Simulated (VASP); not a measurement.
The system is Nd3Si2I.

```
Nd Si I
1.0
     4.13135    0.00000    0.00000
     0.00000    4.13135    0.00000
     0.00000    0.00000    9.61743
Nd Si I
3 2 1
Direct
  0.50000 0.00000 0.43865
  0.00000 0.50000 0.43865
  0.00000 0.00000 0.82378
  0.50000 0.00000 0.21079
  0.00000 0.50000 0.21079
  0.00000 0.00000 0.05195
```

The cell was built from a structure type or drawn by symmetry, and may not be a known phase.

```yaml
Program: VASP 6.6.1
Task: relaxation of cell and atoms
Functional: PBE
Potentials_or_basis: VASP PAW PBE potentials, release 64 (Nd_3, Si, I), 4f in core
Cutoff: 500 eV
k_mesh: 3 × 3 × 2
Occupations: gaussian, width 0.15 eV
Spin: no spin polarisation
```

At the start: pressure 34.7 GPa; volume 27.36 Å³/atom.

Where does the relaxation end?

Over 26 steps the energy falls by 1979.5 meV/atom and the volume is 35.46 Å³/atom (+29.6 %); space group P4mm (No. 99, to 0.1 Å) before and after.

The path:
```
step  energy change (eV)  largest force (eV/Å)  pressure (GPa)  volume (Å³)
   1              0.0000               21.2313           34.66       164.15
   2             -4.9048                6.8162            2.88       321.53
   3             -5.0403                6.7739            2.89       315.70
   4             -5.1700                6.7133            2.90       310.12
   5             -6.6226                7.1169            4.38       233.43
   6             -7.6952                7.9255            7.58       197.88
   7             -7.8458                8.0800           12.01       180.79
   8             -8.0361                8.0756            8.01       194.20
   9            -10.4836                1.7232           -2.80       247.05
  10            -10.4864                1.9039           -2.51       243.69
  11            -11.0231                1.6859           -1.25       228.14
  12            -11.2039                1.3259            0.95       213.28
  13            -11.4630                0.8114            0.90       210.07
  14            -11.6588                0.3622            1.19       205.39
  15            -11.4582                1.3585            2.98       196.14
  16            -11.6986                0.1575            1.42       203.21
  17            -11.7459                0.5907           -0.85       215.76
  18            -11.7673                0.4634           -0.11       211.04
  19            -11.7945                0.3813           -0.18       211.99
  20            -11.8279                0.3142           -0.21       214.19
  21            -11.8292                0.4062           -0.18       214.74
  22            -11.8502                0.2461           -0.14       213.52
  23            -11.8574                0.2211           -0.07       212.37
  24            -11.8687                0.1420            0.41       210.55
  25            -11.8687                0.1418            0.41       210.56
  26            -11.8768                0.0206            0.20       212.77
```

Final structure:
```
CELL_PARAMETERS angstrom
4.23464 0.00000 0.00000
0.00000 4.23464 0.00000
0.00000 0.00000 11.86552
ATOMIC_POSITIONS crystal
Nd 0.50000 0.00000 0.48262
Nd 0.00000 0.50000 0.48262
Nd 0.00000 0.00000 0.74027
Si 0.50000 0.00000 0.24108
Si 0.00000 0.50000 0.24108
I 0.00000 0.00000 0.98693
```

Caveat: the k points lie up to 0.49 Å⁻¹ apart in the final cell, too coarse for converged energies and pressures of a metal; the electronic state changed during the relaxation; the volume moved by over 15 % at a fixed basis, so the end points are rough; the run has no spin polarisation.

The PBE cell relaxation behind this (6 atoms in its input) took 7.5 min of wall time on one MPI rank of Intel Xeon 6975P-C (Granite Rapids). Launch command: `mpirun -np 1 vasp_std > vasp.out`. The host was shared, so the time is rough.
